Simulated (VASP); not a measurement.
# A VASP study of Y2AsN (LDA): structure first, properties next, part 2 of 4

Aim: relax Y2AsN, then compute properties on the relaxed cell. The cell is invented: it takes the structure of COD entry 9008624, DyN (space group 225 there), with some of its atoms replaced by other elements, volume scaled by an estimate. It may not be a known or stable phase.

VASP 6.6.1, plane waves and PAW; the level of theory is named at each step.

So far. Step 2 (Rough relaxation of the start cell): It ends with a largest force of 0.017 eV/Å and a pressure of 0.12 GPa. The relaxed cell has a = 3.626, c = 19.024 Å (conventional setting).

## Step 3: Full relaxation (LDA)

Level of this step: LDA; plane waves and PAW (Y_sv, As, N); invented cell (VASP).

Properties are meant for the cell that this level of theory prefers, so cell and atoms are relaxed first (ISIF = 3) until forces and stress are small; EDIFFG sets the threshold.

INCAR

```
SYSTEM = Y2AsN
PREC = Accurate
ENCUT = 520
EDIFF = 1E-06
NELM = 100
ISMEAR = 0
SIGMA = 0.05
LREAL = .FALSE.
ALGO = Normal
GGA = CA
NBANDS = 22
LORBIT = 11
LWAVE = .FALSE.
LCHARG = .FALSE.
KPAR = 2
IBRION = 2
NSW = 60
ISIF = 3
EDIFFG = -0.01
```

POSCAR

```
Y2AsN
1.0
    1.8132023237      1.0468526250      6.3413959234
   -1.8132023237      1.0468526250      6.3413959234
    0.0000000000     -2.0937052501      6.3413959234
Y As N
2 1 1
Direct
    0.7643713581      0.7643713581      0.7643713581
    0.2356286419      0.2356286419      0.2356286419
    0.0000000000      0.0000000000      0.0000000000
    0.5000000000      0.5000000000      0.5000000000
```

KPOINTS

```
Automatic mesh
0
Gamma
9 9 9
0 0 0
```

PAW data sets: Y_sv, As and N (LDA family, release 64).

On the command line:

```console
$ mpirun -np 2 vasp_std
```

The program printed:

```text
[... set-up lines as in an earlier step ...]
 entering main loop
       N       E                     dE             d eps       ncg     rms          rms(c)
DAV:   1     0.151839394123E+03    0.15184E+03   -0.16100E+04  3740   0.141E+03
DAV:   2    -0.256186608442E+02   -0.17746E+03   -0.16711E+03  4534   0.313E+02
DAV:   3    -0.385873113083E+02   -0.12969E+02   -0.12767E+02  6106   0.630E+01
DAV:   4    -0.392657690719E+02   -0.67846E+00   -0.67718E+00  5286   0.127E+01
DAV:   5    -0.392735159373E+02   -0.77469E-02   -0.77461E-02  5368   0.149E+00    0.448E+01
DAV:   6    -0.350442461281E+02    0.42293E+01   -0.23784E+01  4244   0.233E+01    0.412E+01
DAV:   7    -0.347422676977E+02    0.30198E+00   -0.30338E+00  4956   0.905E+00    0.250E+01
DAV:   8    -0.346991072362E+02    0.43160E-01   -0.50660E-01  5444   0.453E+00    0.203E+00
DAV:   9    -0.346961314531E+02    0.29758E-02   -0.81589E-02  5362   0.134E+00    0.828E-01
DAV:  10    -0.346944081182E+02    0.17233E-02   -0.18319E-02  5254   0.967E-01    0.254E-01
DAV:  11    -0.346941050346E+02    0.30308E-03   -0.40215E-03  4704   0.409E-01    0.108E-01
DAV:  12    -0.346940457273E+02    0.59307E-04   -0.26925E-04  4614   0.118E-01    0.911E-02
DAV:  13    -0.346940290205E+02    0.16707E-04   -0.18086E-04  5392   0.752E-02    0.382E-02
DAV:  14    -0.346940289892E+02    0.31221E-07   -0.20768E-05  4958   0.236E-02    0.572E-03
DAV:  15    -0.346940295985E+02   -0.60929E-06   -0.28731E-06  4012   0.927E-03
   1 F= -.34694030E+02 E0= -.34693678E+02  d E =-.346940E+02
 curvature:   0.00 expect dE= 0.000E+00 dE for cont linesearch  0.000E+00
 trial: gam= 0.00000 g(F)=  0.566E-02 g(S)=  0.328E-02 ort = 0.000E+00 (trialstep = 0.100E+01)
 search vector abs. value=  0.895E-02
 bond charge predicted
       N       E                     dE             d eps       ncg     rms          rms(c)
DAV:   1    -0.346995758686E+02   -0.55469E-02   -0.74674E-01  3740   0.686E+00    0.621E-01
DAV:   2    -0.347013222768E+02   -0.17464E-02   -0.49368E-02  4920   0.143E+00    0.401E-01
DAV:   3    -0.347001005159E+02    0.12218E-02   -0.33488E-03  4894   0.414E-01    0.203E-01
DAV:   4    -0.346999902690E+02    0.11025E-03   -0.94513E-04  4788   0.186E-01    0.989E-02
DAV:   5    -0.346999377627E+02    0.52506E-04   -0.22530E-04  5686   0.974E-02    0.509E-02
DAV:   6    -0.346999417654E+02   -0.40027E-05   -0.36706E-05  5116   0.349E-02    0.144E-02
DAV:   7    -0.346999412296E+02    0.53579E-06   -0.27912E-06  3922   0.117E-02
   2 F= -.34699941E+02 E0= -.34699657E+02  d E =-.591163E-02
[...]
3 F= -.34700547E+02 E0= -.34700295E+02  d E =-.651781E-02
[...]
4 F= -.34700663E+02 E0= -.34700409E+02  d E =-.115468E-03
[...]
5 F= -.34700680E+02 E0= -.34700426E+02  d E =-.132173E-03
[...]
6 F= -.34700680E+02 E0= -.34700426E+02  d E =-.132197E-03
 curvature:  -0.40 expect dE=-0.360E-04 dE for cont linesearch -0.153E-06
 trial: gam= 0.29401 g(F)=  0.155E-04 g(S)=  0.751E-04 ort =-0.117E-04 (trialstep = 0.102E+01)
 search vector abs. value=  0.114E-03
 bond charge predicted
       N       E                     dE             d eps       ncg     rms          rms(c)
DAV:   1    -0.347008778344E+02   -0.19759E-03   -0.10824E-02  3828   0.778E-01    0.141E-01
DAV:   2    -0.347007629889E+02    0.11485E-03   -0.86415E-04  4708   0.187E-01    0.654E-02
DAV:   3    -0.347006855546E+02    0.77434E-04   -0.22396E-04  6686   0.872E-02    0.491E-02
DAV:   4    -0.347006853209E+02    0.23369E-06   -0.35542E-05  6168   0.329E-02    0.444E-02
DAV:   5    -0.347006885131E+02   -0.31922E-05   -0.40498E-06  4692   0.126E-02    0.228E-02
DAV:   6    -0.347006896266E+02   -0.11135E-05   -0.48328E-06  4572   0.117E-02    0.682E-03
DAV:   7    -0.347006895848E+02    0.41761E-07   -0.29505E-07  2272   0.354E-03
   7 F= -.34700690E+02 E0= -.34700437E+02  d E =-.998315E-05
 trial-energy change:   -0.000010  1 .order   -0.000015   -0.000089    0.000059
 step:   0.5629(harm=  0.6125)  dis= 0.00049  next Energy=   -34.700703 (dE=-0.237E-04)
 reached required accuracy - stopping structural energy minimisation
```

It took 5.1 min on 2 MPI ranks of Intel Xeon 6975P-C (Granite Rapids), shared host; peak memory 0.84 GiB.

From OUTCAR (step 3):

```text
  LATTYP: Found a trigonal (rhomboedric) cell.
 ALAT       =     6.6780914446
 COS(alpha) =     0.8525591567

The static configuration has the point symmetry D_3d.

 Found     85 irreducible k-points:

   k-points           NKPTS =     85   k-points in BZ     NKDIM =     85   number of bands    NBANDS=     22

   dimension x,y,z NGX =    50 NGY =   50 NGZ =   50
   dimension x,y,z NGXF=   100 NGYF=  100 NGZF=  100

   ENCUT  =  520.0 eV  38.22 Ry    6.18 a.u.  12.42 12.42 12.42*2*pi/ulx,y,z

   NELECT =      32.0000    total number of electrons

 E-fermi :   4.8652

 k-point     1 :       0.0000    0.0000    0.0000
  band No.  band energies     occupation
    ...
     10      -5.5767      2.00000
     11      -0.0106      2.00000
     12       1.8868      2.00000
     13       1.8868      2.00000
     14       4.3152      2.00000
     15       5.6734      0.00000
     16       5.6734      0.00000
     17       6.2916      0.00000
     18       6.6113      0.00000
     19       6.6113      0.00000
    ...

 k-point     2 :       0.1111    0.0000   -0.0000
  band No.  band energies     occupation
    ...
     11       0.2250      2.00000
     12       1.8770      2.00000
     13       1.9449      2.00000
     14       3.8902      2.00000
     15       4.5895      2.00000
     16       5.2034      0.00000
     17       6.2865      0.00000
     18       6.8323      0.00000
     19       7.1833      0.00000
     20       7.8560      0.00000
    ...

  Total       -0.0348813     -0.0348813     -0.0094479      0.0000000      0.0000000      0.0000000
  in kB       -0.7719215     -0.7719211     -0.2090805      0.0000000      0.0000000      0.0000000
  external PRESSURE =      -0.5843077 kB  Pullay stress =       0.0000000 kB

  energy-cutoff  :      520.00
  volume of cell :       72.40
      direct lattice vectors                 reciprocal lattice vectors
     1.822808974  1.052399024  6.290097629     0.274301919  0.158368321  0.052993348
    -1.822808974  1.052399024  6.290097629    -0.274301919  0.158368321  0.052993348
    -0.000000000 -2.104798047  6.290097629     0.000000000 -0.316736642  0.052993348

 POSITION                                       TOTAL-FORCE (eV/Angst)
 -----------------------------------------------------------------------------------
     -0.00000     -0.00000     14.40889         0.000000      0.000000     -0.007908
     -0.00000     -0.00000      4.46140        -0.000000     -0.000000      0.007908
      0.00000     -0.00000      0.00000         0.000000     -0.000000      0.000000
     -0.00000     -0.00000      9.43515        -0.000000      0.000000     -0.000000
 -----------------------------------------------------------------------------------
    total drift:                                0.000000     -0.000000      0.000000

  FREE ENERGIE OF THE ION-ELECTRON SYSTEM (eV)
  ---------------------------------------------------
  free  energy   TOTEN  =       -34.7006895848 eV

  energy  without entropy=      -34.7001836206  energy(sigma->0) =      -34.70043660

 total charge
# of ion       s       p       d       f       tot
--------------------------------------------------
    1        2.194   6.483   1.112   0.067   9.856
    2        2.194   6.483   1.112   0.067   9.856
    3        1.223   1.718   0.022   0.000   2.964
    4        1.232   2.339   0.000   0.000   3.571
--------------------------------------------------
tot          6.843  17.023   2.246   0.135  26.247

[... 2 parts as in an earlier step ...]

[... 7 further parts left out ...]
```

CONTCAR:

```
Y2AsN
   1.00000000000000
     1.8228089742146758    1.0523990236858825    6.2900976291904271
    -1.8228089742146758    1.0523990236858825    6.2900976291904271
    -0.0000000000000000   -2.1047980474714847    6.2900976291902930
  Y               As              N
     2     1     1
Direct
     0.7635755708393661    0.7635755708393661    0.7635755708393661
     0.2364244291606339    0.2364244291606339    0.2364244291606339
     0.0000000000000000    0.0000000000000000    0.0000000000000000
     0.5000000000000000    0.5000000000000000    0.5000000000000000
```

Step by step:

| step | energy less that of the first step (eV) | largest force (eV/Å) | pressure (GPa) | volume (Å³) |
| --- | --- | --- | --- | --- |
| 1 | 0.0000 | 0.2423 | 0.12 | 72.22 |
| 2 | -0.0059 | 0.0562 | -0.05 | 72.36 |
| 3 | -0.0065 | 0.0291 | -0.11 | 72.42 |
| 4 | -0.0066 | 0.0059 | 0.14 | 72.28 |
| 5 | -0.0067 | 0.0121 | 0.09 | 72.32 |
| 6 | -0.0067 | 0.0127 | 0.10 | 72.32 |
| 7 | -0.0067 | 0.0079 | -0.06 | 72.40 |

| conventional cell, symmetrised | before | after | change |
| --- | --- | --- | --- |
| a (Å) | 3.626 | 3.646 | +0.5 % |
| b (Å) | 3.626 | 3.646 | +0.5 % |
| c (Å) | 19.024 | 18.870 | -0.8 % |
| volume (Å³/atom) | 18.06 | 18.10 | +0.2 % |

The atoms that moved most (Å, as changes of fractional coordinates times the final cell):

| atom | dx | dy | dz | length |
| --- | --- | --- | --- | --- |
| Y1 | 0.000 | 0.000 | -0.015 | 0.015 |
| Y2 | 0.000 | 0.000 | 0.015 | 0.015 |

Final coordinates:

```xyz
4
Lattice="1.8228 1.0524 6.2901 -1.8228 1.0524 6.2901 0.0000 -2.1048 6.2901" Properties=species:S:1:pos:R:3 pbc="T T T"
Y     0.0000    0.0000   14.4089
Y     0.0000    0.0000    4.4614
As    0.0000    0.0000    0.0000
N     0.0000    0.0000    9.4351
```

This step gave:

| Quantity | Value |
| --- | --- |
| irreducible k-points | 85 |
| free energy (TOTEN) | -34.70 eV |
| energy at zero smearing | -34.70 eV |
| Fermi energy | 4.865 eV |
| pressure | -0.05843 GPa |
| SCF cycles over all ionic steps | 49 |

It ends with a largest force of 0.008 eV/Å and a pressure of -0.06 GPa.

## Step 4: Single point with fields (LDA)

A single point on the relaxed cell gives a clean self-consistent state, with density, ELF and potential written out.

INCAR, as its differences from that of step 3:

```diff
@@ -13,7 +13,5 @@
 LWAVE = .FALSE.
-LCHARG = .FALSE.
-KPAR = 2
-IBRION = 2
-NSW = 60
-ISIF = 3
-EDIFFG = -0.01
+LCHARG = .TRUE.
+ISIF = 2
+LELF = .TRUE.
+LVHAR = .TRUE.
```

POSCAR

```
Y2AsN
1.0
    1.8228089742      1.0523990237      6.2900976292
   -1.8228089742      1.0523990237      6.2900976292
    0.0000000000     -2.1047980475      6.2900976292
Y As N
2 1 1
Direct
    0.7635755708      0.7635755708      0.7635755708
    0.2364244292      0.2364244292      0.2364244292
    0.0000000000      0.0000000000      0.0000000000
    0.5000000000      0.5000000000      0.5000000000
```

KPOINTS is that of step 3.

On the command line:

```console
$ mpirun -np 2 vasp_std
```

The program printed:

```text
[banner, memory and clock lines left out]
running    2 mpi-ranks, on    1 nodes
 distrk:  each k-point on    2 cores,    1 groups
 distr:  one band on    1 cores,    2 groups

 POSCAR found type information on POSCAR Y AsN
 POSCAR found :  3 types and       4 ions
 LDA part: xc-table for (Slater(with rela. corr.)+CA(PZ))
 , standard interpolation
 POSCAR, INCAR and KPOINTS ok, starting setup
 FFT: planning ... GRIDC
 FFT: planning ... GRID_SOFT
 FFT: planning ... GRID
 WAVECAR not read
 entering main loop
       N       E                     dE             d eps       ncg     rms          rms(c)
DAV:   1     0.151182533135E+03    0.15118E+03   -0.16128E+04  3740   0.141E+03
DAV:   2    -0.262067018153E+02   -0.17739E+03   -0.16774E+03  4644   0.310E+02
DAV:   3    -0.386795306103E+02   -0.12473E+02   -0.12295E+02  6132   0.617E+01
DAV:   4    -0.392758430065E+02   -0.59631E+00   -0.59518E+00  5304   0.118E+01
DAV:   5    -0.392824494113E+02   -0.66064E-02   -0.66059E-02  5304   0.138E+00    0.448E+01
DAV:   6    -0.350697104924E+02    0.42127E+01   -0.23559E+01  4280   0.233E+01    0.408E+01
DAV:   7    -0.347481619828E+02    0.32155E+00   -0.31542E+00  4902   0.926E+00    0.247E+01
DAV:   8    -0.347056219876E+02    0.42540E-01   -0.53086E-01  5534   0.457E+00    0.221E+00
DAV:   9    -0.347030203467E+02    0.26016E-02   -0.92059E-02  5296   0.141E+00    0.925E-01
DAV:  10    -0.347012057737E+02    0.18146E-02   -0.21010E-02  5284   0.978E-01    0.337E-01
DAV:  11    -0.347008536030E+02    0.35217E-03   -0.50406E-03  4688   0.421E-01    0.142E-01
DAV:  12    -0.347007446694E+02    0.10893E-03   -0.36082E-04  4612   0.136E-01    0.107E-01
DAV:  13    -0.347007360395E+02    0.86299E-05   -0.25328E-04  5380   0.845E-02    0.376E-02
DAV:  14    -0.347007341750E+02    0.18645E-05   -0.27932E-05  4718   0.296E-02    0.111E-02
DAV:  15    -0.347007347003E+02   -0.52535E-06   -0.15876E-06  3896   0.810E-03
   1 F= -.34700735E+02 E0= -.34700482E+02  d E =-.505798E-03
```

The job ended after 86 s (2 MPI ranks; peak memory 0.58 GiB).

Parts of OUTCAR (step 4):

```text
  LATTYP: Found a trigonal (rhomboedric) cell.
 ALAT       =     6.6329107070
 COS(alpha) =     0.8489558150

The static configuration has the point symmetry D_3d.

 Found     85 irreducible k-points:

   ENCUT  =  520.0 eV  38.22 Ry    6.18 a.u.  12.33 12.33 12.33*2*pi/ulx,y,z

   NELECT =      32.0000    total number of electrons

 E-fermi :   4.8651

 k-point     1 :       0.0000    0.0000    0.0000
  band No.  band energies     occupation
    ...
     10      -5.5769      2.00000
     11      -0.0108      2.00000
     12       1.8862      2.00000
     13       1.8862      2.00000
     14       4.3148      2.00000
     15       5.6732      0.00000
     16       5.6732      0.00000
     17       6.2918      0.00000
     18       6.6114      0.00000
     19       6.6114      0.00000
    ...

 k-point     2 :       0.1111    0.0000    0.0000
  band No.  band energies     occupation
    ...
     11       0.2249      2.00000
     12       1.8765      2.00000
     13       1.9443      2.00000
     14       3.8898      2.00000
     15       4.5894      2.00000
     16       5.2032      0.00000
     17       6.2866      0.00000
     18       6.8324      0.00000
     19       7.1834      0.00000
     20       7.8561      0.00000
    ...

  Total       -0.0381047     -0.0381047     -0.0110522      0.0000000      0.0000000      0.0000000
  in kB       -0.8432556     -0.8432552     -0.2445843      0.0000000      0.0000000      0.0000000
  external PRESSURE =      -0.6436984 kB  Pullay stress =       0.0000000 kB

  energy-cutoff  :      520.00
  volume of cell :       72.40
      direct lattice vectors                 reciprocal lattice vectors
     1.822808974  1.052399024  6.290097629     0.274301919  0.158368321  0.052993348
    -1.822808974  1.052399024  6.290097629    -0.274301919  0.158368321  0.052993348
     0.000000000 -2.104798048  6.290097629     0.000000000 -0.316736642  0.052993348

 POSITION                                       TOTAL-FORCE (eV/Angst)
 -----------------------------------------------------------------------------------
      0.00000     -0.00000     14.40889        -0.000000      0.000000     -0.007650
      0.00000     -0.00000      4.46140        -0.000000     -0.000000      0.007650
      0.00000      0.00000      0.00000        -0.000000     -0.000000     -0.000000
      0.00000     -0.00000      9.43515         0.000000     -0.000000     -0.000000
 -----------------------------------------------------------------------------------
    total drift:                                0.000000     -0.000000      0.000000

  FREE ENERGIE OF THE ION-ELECTRON SYSTEM (eV)
  ---------------------------------------------------
  free  energy   TOTEN  =       -34.7007347003 eV

  energy  without entropy=      -34.7002289028  energy(sigma->0) =      -34.70048180

 total charge
# of ion       s       p       d       f       tot
--------------------------------------------------
    1        2.194   6.483   1.112   0.067   9.856
    2        2.194   6.483   1.112   0.067   9.856
    3        1.223   1.718   0.022   0.000   2.964
    4        1.232   2.339   0.000   0.000   3.571
--------------------------------------------------
tot          6.843  17.024   2.246   0.135  26.247

[... 3 parts as in an earlier step ...]

[... 7 further parts left out ...]
```

This step gave:

```yaml
scf_cycles: 15
pressure: -0.06437 GPa
```

Valence electrons inside each PAW sphere by angular momentum. Sphere charges, by row:

| atom | s (e) | p (e) | d (e) | f (e) | tot (e) |
| --- | --- | --- | --- | --- | --- |
| Y1 | 2.194 | 6.483 | 1.112 | 0.067 | 9.856 |
| Y2 | 2.194 | 6.483 | 1.112 | 0.067 | 9.856 |
| As3 | 1.223 | 1.718 | 0.022 | 0 | 2.964 |
| N4 | 1.232 | 2.339 | 0 | 0 | 3.571 |

Electrostatic potential energy in the ac plane of the conventional cell at fractional y = 0.000, with atoms of Y and As and N within 0.2 Å of it. With pseudopotentials it is smooth inside the atoms' cores, unlike the true potential.

Ten even steps from '_' (-35 eV) to '@' (3 eV), each cell a mean:
```
____::**%%@@@@@@@@@@%%==..__
%%%%%%%%%%%%######%%%%%%%%%%
@@@@@@%%%%##########%%@@@@@@
%%@@@@@@@@@@@@%%@@@@@@@@@@%%
++++**##%%@@@@@@@@@@%%##**++
::--==++**%%@@@@@@%%**==----
==++++##%%@@@@@@@@%%##**++++
@@@@@@@@@@%%%%%%%%@@@@@@@@@@
@@@@@@@@@@%%%%%%%%@@@@@@@@@@
@@@@@@@@%%%%######%%%%@@@@@@
@@@@@@@@%%##****####%%@@@@@@
__..++%%@@@@%%%%%%@@@@%%--..
::--**@@@@%%%%%%%%%%@@%%++--
@@@@@@@@%%##****####%%@@@@@@
@@@@@@@@%%%%%%##%%%%@@@@@@@@
@@@@@@@@@@%%%%%%%%@@@@@@@@@@
%%%%%%@@@@@@%%%%%%@@@@%%%%%%
====++**##%%@@@@@@%%##++====
----==++##%%@@@@@@%%**++----
****##%%%%@@@@@@@@@@%%##****
@@@@@@@@@@%%%%%%%%%%@@@@@@@@
@@@@@@%%%%##****####%%@@@@@@
**##%%%%%%%%%%%%%%%%%%%%%%##
..____==%%@@@@@@@@@@##--____
```
Columns run along a (3.6 Å; values clipped at the 3rd and 97th percentile), rows up along c (18.9 Å), edges of the conventional cell, whose origin can differ from the input's. Atoms in or near the plane, at fractional coordinates: Y at (0.00, 0.76), Y at (0.00, 0.24), As at (0.00, 0.00), N at (0.00, 0.50).

ELF in the ac plane of the conventional cell at fractional y = 0.000, with atoms of Y and As and N within 0.2 Å of it. It is the smooth field of the valence electrons, not physical close to the nuclei.

Ten even steps from '_' (0.08) to '@' (0.81), each cell a mean:
```
##%%@@@@%%++::..::**@@@@@@%%
@@%%**==..________..::++##%%
::::________......______..::
______..::--======--::..____
++++--::..--++**++::..::==++
##%%%%**::____..____--##%%%%
**++==::..--++++==::..--++**
____..==**%%@@@@@@%%++--..__
__..::==**##########++--..__
__________..::::....________
****==..____..::..____::++**
++%%@@%%++..______::**@@@@##
##%%@@##--..______::++%%@@%%
++==::______::::..____..--==
______....::::::::::....____
__..::++##%%%%%%%%%%**==::__
____..--++%%@@@@%%##==::..__
####**--....--==::..::==**##
%%%%%%++..__..::..__--**%%%%
==--::..::==****++--....::--
______....::::--::::..______
==--..______..::..______::--
@@@@%%**--..______..==**%%@@
**##@@@@@@**::..--##@@@@@@##
```
Columns run along a (3.6 Å), rows up along c (18.9 Å), edges of the conventional cell, whose origin can differ from the input's. Atoms in or near the plane, at fractional coordinates: Y at (0.00, 0.76), Y at (0.00, 0.24), As at (0.00, 0.00), N at (0.00, 0.50).

Valence density in the ac plane of the conventional cell at fractional y = 0.000, with atoms of Y and As and N within 0.2 Å of it. It is the smooth field of the valence electrons, not physical close to the nuclei.

Ten steps, logarithmic in the rise over the least value, from '0' (0.1 e/Å³) to '9' (4.5 e/Å³), each cell a mean:
```
44554221234554
44332233322334
11112344432111
11112344332111
77543333333467
99864211125799
87643222223577
11223344433221
00123344432210
00012334322100
44322344332334
88753221234678
88653222224578
33222344432223
00012334322100
00123444433210
32223344333223
88753222224678
99864211225789
65433333333355
00112344332100
11112344432111
44433222223344
14554321234553
```
Columns run along a (3.6 Å), rows up along c (18.9 Å), edges of the conventional cell, whose origin can differ from the input's. Atoms in or near the plane, at fractional coordinates: Y at (0.00, 0.76), Y at (0.00, 0.24), As at (0.00, 0.00), N at (0.00, 0.50).

In this run the pressure is -0.06 GPa, small enough to go on.

(Part 2 of 4 ends here.)

[Lines on the potential files, build, host, timing and source positions are cut from VASP's logs without a mark.]

[Logs are printed without paths, hosts, clocks, repeated set-up lines and the standing remarks that a program may print on its own settings, such as how far it seeks lower states.]

[Hosts, paths, dates, database ids (printed as entryN), source tags and the programs' standing remarks are cut or masked in the printed files.]

[A measured line is paired with the nearest computed mode of its activity, which favours agreement.]

[In band tables of VASP the shares of atoms and orbitals are scaled to a sum of 1 inside the atoms' spheres.]
